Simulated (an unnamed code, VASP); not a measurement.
# SnTeS in two plane-wave programs, part 3 of 3

Wanted: the spread between two codes on one cell, functional and k mesh. The cell is taken from a series of runs on this material, whose earlier steps may have relaxed, scaled, displaced or heated it; both programs get it as it stands.

VASP 6.6.1 and the unnamed code.

So far: Set-up; the unnamed code: zone-centre phonons, PBE, pair 1; VASP: zone-centre phonons, PBE, pair 1; Side by side.

## 5. The unnamed code: zone-centre phonons, PBE, pair 2

Level of this step: the unnamed code beside VASP: Kohn-Sham DFT, plane waves, PBE (unnamed code).

Second derivatives magnify differences that forces hide, and they need a tight electronic threshold.

The cell is taken from a series of runs on this material, whose earlier steps may have relaxed, scaled, displaced or heated it; both programs get it as it stands.

input.yaml reads:

```yaml
crystal:
  lattice:
    - [3.7782385046, 0.0, 0.0]
    - [-1.8891192523, 3.3732479654, 0.0]
    - [0.0, 0.0, 30.0]
  atoms:
    - { symbol: Sn, position: [-0.0020805394, -0.0041610789, 0.3377698271] }
    - { symbol: S, position: [0.3317293984, 0.6634587969, 0.3855992633] }
    - { symbol: Te, position: [0.670351141, 0.340702282, 0.2732975762] }
  periodic: [true, true, false]
kpoints:
  mp_grid: { grid: [12, 12, 1] }
hamiltonian:
  xc: pbe
  pseudopotentials: { kind: paw, paw: { folder: soft_1 } }
scf:
  occupations: { method: methfessel_paxton, width: 0.2 }
output:
  eigenvalues: true
phonons:
  method: dfpt
```

On the command line:

```bash
> dft run input.yaml --threads 8 --pin off --max-ram 16384MiB --backend cpu --events-out ev --progress --plain --runs-dir out
```

Numbers of over 12 decimals in the logs are rounded to 6 here.

The log of the run:

```text
zone centre: on kpoints.mp_grid the ground state, and the responses unless they are solved on pairs of k-points, stand on 43 of the mesh's 144 k-points, reduced under 2 symmetry operations, with k and −k counted as one. Each operation leaves every solved displacement unchanged or reverses it
[...]
Crystal: 3 atoms, lattice volume = 382.348 Å³
[...]
k-point 2: bands = [... 14 lower, -7.2533, -7.1839, -6.5395, -4.9291, -3.9065, -2.0439, -0.9413, -0.7785]
  k-point 42: bands = [... 14 lower, -9.2033, -8.2033, -7.2065, -6.4618, -4.4083, -1.5584, -0.9340, -0.3735]
  ° read free of the cell's end (the report's vacuum.weakly_bound_levels)
[...]
ASR residual: 5.242e-5 → 0.000e0 eV/Å²; symmetrization residual: 1.417e-5 eV/Å²
  ASR residual per site (eV/Å²): 4.26e-5 5.24e-5 2.92e-5
  Γ frequencies (cm⁻¹): 0.00 0.00 0.00 79.88 84.96 137.05 161.44 177.11 293.20
[...]
[key lines of the parts left out:]
SCF converged after 11 iterations
Free energy (F): -13906.827482 eV
Fermi energy:    -5.084807 eV
```

The job ended after 1.7 min (8 threads of Arm Neoverse N1, shared host; peak memory 1.8 GiB).

## 6. VASP: zone-centre phonons, PBE, pair 2

The same cell, functional, mesh and smearing now go to VASP, with its own data sets.

INCAR reads:

```
SYSTEM = SnTeS
PREC = Accurate
ENCUT = 500
EDIFF = 1E-08
NELM = 120
ISMEAR = 1
SIGMA = 0.2
LREAL = .FALSE.
ALGO = Normal
GGA = PE
NBANDS = 19
LORBIT = 11
LWAVE = .FALSE.
LCHARG = .FALSE.
ISIF = 2
IBRION = 8
LASPH = .TRUE.
GGA_COMPAT = .FALSE.
NELMDL = -8
KPAR = 2
```

POSCAR reads:

```
SnTeS
1.0
    3.7782385046      0.0000000000      0.0000000000
   -1.8891192523      3.3732479654      0.0000000000
    0.0000000000      0.0000000000     30.0000000000
Sn S Te
1 1 1
Direct
    0.9979194606      0.9958389211      0.3377698271
    0.3317293985      0.6634587969      0.3855992633
    0.6703511410      0.3407022820      0.2732975762
```

KPOINTS reads:

```
Automatic mesh
0
Gamma
12 12 1
0 0 0
```

PAW data sets: Sn_d, S and Te (PBE family, release 64).

On the command line:

```bash
> mpirun -np 2 vasp_std
```

The log of the run:

```text
[... set-up lines as in an earlier step ...]
 entering main loop
       N       E                     dE             d eps       ncg     rms          rms(c)
DAV:   1     0.168472375740E+03    0.16847E+03   -0.10157E+04  1978   0.987E+02
DAV:   2     0.793648425806E+01   -0.16054E+03   -0.15710E+03  2129   0.213E+02
DAV:   3    -0.112620791975E+02   -0.19199E+02   -0.19085E+02  2142   0.846E+01
DAV:   4    -0.118271882579E+02   -0.56511E+00   -0.56381E+00  2367   0.172E+01
[...]
DAV:  20    -0.115202576681E+02   -0.45011E-04   -0.66741E-06  1716   0.718E-03    0.890E-03
DAV:  21    -0.115202576831E+02   -0.14954E-07   -0.60804E-08  2167   0.121E-03    0.900E-03
DAV:  22    -0.115202576823E+02    0.79035E-09   -0.56607E-09  1796   0.505E-04
   1 F= -.11520258E+02 E0= -.11520347E+02  d E =0.266947E-03
 Linear response reoptimize wavefunctions to high precision
DAV:   1    -0.115202593952E+02   -0.17129E-05   -0.42979E-08  2088   0.920E-04
DAV:   2    -0.115202593955E+02   -0.33288E-09   -0.27901E-09  2076   0.290E-04
[...]
RMM:   9    -0.422997446494E-01   -0.39654E-06    0.24829E-07  3399   0.196E-04    0.244E-05
RMM:  10    -0.422997310996E-01    0.13550E-07    0.12613E-07  3618   0.534E-05    0.122E-05
RMM:  11    -0.422997323603E-01   -0.12606E-08   -0.10721E-09  3395   0.218E-05    0.460E-06
 first order change of Fermi-energy   0.85235E-01
 force on displaced ion       3 direction 2 :   0.000  -1.860  -0.030
 Linear response progress:
  Degree of freedom:   9/  9
       N       E                     dE             d eps       ncg     rms          rms(c)
RMM:   1    -0.783727541801E-01   -0.78373E-01    0.42184E-02  3726   0.102E+00
RMM:   2    -0.778864269327E-01    0.48633E-03   -0.19008E-03  3087   0.220E-01    0.921E-02
RMM:   3    -0.778104292252E-01    0.75998E-04   -0.16323E-04  3015   0.728E-02    0.635E-02
RMM:   4    -0.779283712868E-01   -0.11794E-03   -0.54017E-05  2981   0.401E-02    0.306E-02
[...]
RMM:  14    -0.779032159156E-01   -0.48833E-07   -0.68162E-08  3457   0.270E-05    0.116E-05
RMM:  15    -0.779032475335E-01   -0.31618E-07    0.35622E-08  3096   0.199E-05    0.976E-06
RMM:  16    -0.779032440957E-01    0.34377E-08    0.63264E-08  3309   0.115E-05    0.676E-06
 first order change of Fermi-energy  -0.61055E+00
 force on displaced ion       3 direction 3 :  -0.000  -0.028  -4.818
 Linear response finished
```

Hardware: 2 MPI ranks of Intel Xeon 6975P-C (Granite Rapids), shared host.

From OUTCAR (step 6):

```text
  Total        0.9367509      0.5792970      0.0020997      0.0000000      0.0042128      0.0000000
  in kB        3.9253268      2.4274650      0.0087984      0.0000000      0.0176531      0.0000000
  external PRESSURE =       2.1205301 kB  Pullay stress =       0.0000000 kB

 POSITION                                       TOTAL-FORCE (eV/Angst)
 -----------------------------------------------------------------------------------
      1.88912      3.35921     10.13309         0.000000     -0.002312     -0.000067
      0.00000      2.23801     11.56798        -0.000000      0.002576      0.005819
      1.88912      1.14927      8.19893        -0.000000     -0.000264     -0.005752
 -----------------------------------------------------------------------------------
    total drift:                               -0.000000      0.000227     -0.001030

[... 2 further parts left out ...]
```

## 7. Differences

What differs besides the data sets and the points named for the pairs above, as far as they apply: the data sets hold 36 valence electrons in the unnamed code (on its PAW soft_1 files) and 26 in VASP. Total energies have different zeros and are not compared.

Compared:

```
             quantity  unnamed  VASP  difference
optical mode 1 (cm⁻¹)    79.9   80.5     -0.81 %
optical mode 2 (cm⁻¹)    85.0   85.3     -0.42 %
optical mode 3 (cm⁻¹)   137.1  137.6     -0.39 %
optical mode 4 (cm⁻¹)   161.4  161.0     +0.24 %
optical mode 5 (cm⁻¹)   177.1  176.7     +0.26 %
optical mode 6 (cm⁻¹)   293.2  293.9     -0.23 %
```

Modes are paired by rising frequency, not by their patterns, so a pair may set unlike modes beside each other; they are those without the splitting of longitudinal modes. Where the cell holds vacuum, a pressure given here is an average over it and none of the material.

## 8. Results

| Property | Result |
| --- | --- |
| r.m.s. difference of the optical zone-centre modes, each program's sorted by frequency (zone-centre phonons, PBE, pair 1) | 0.94 cm⁻¹ |
| difference in optical mode 4 to 5 (zone-centre phonons, PBE, pair 1) | +0.9 % |
| r.m.s. difference of the optical zone-centre modes, each program's sorted by frequency (zone-centre phonons, PBE, pair 2) | 0.53 cm⁻¹ |
| difference in optical mode 1 (zone-centre phonons, PBE, pair 2) | -0.8 % |

The r.m.s. difference of the optical zone-centre modes, each program's sorted by frequency is 0.94 cm⁻¹ (zone-centre phonons, PBE, pair 1). The data sets hold unlike numbers of valence electrons (36 in the unnamed code and 26 in VASP), so part of the differences may come from the potentials. Among the rows given in per cent, the largest difference of the zone-centre phonons, PBE, pair 1 pair is in optical mode 4 to 5, +0.9 %. Among the rows given in per cent, the largest difference of the zone-centre phonons, PBE, pair 2 pair is in optical mode 1, -0.8 %. Such differences can come from data sets, numerical settings and the points named under the comparisons, not from the functional's error against experiment.

[Lines on the potential files, build, host, timing and source positions are cut from VASP's logs without a mark.]

[Logs are printed without paths, hosts, clocks, repeated set-up lines and the standing remarks that a program may print on its own settings, such as how far it seeks lower states.]

[Hosts, paths, dates, database ids (printed as entryN), source tags and the programs' standing remarks are cut or masked in the printed files.]

[VASP runs that did not converge can be left out without a line of their own.]
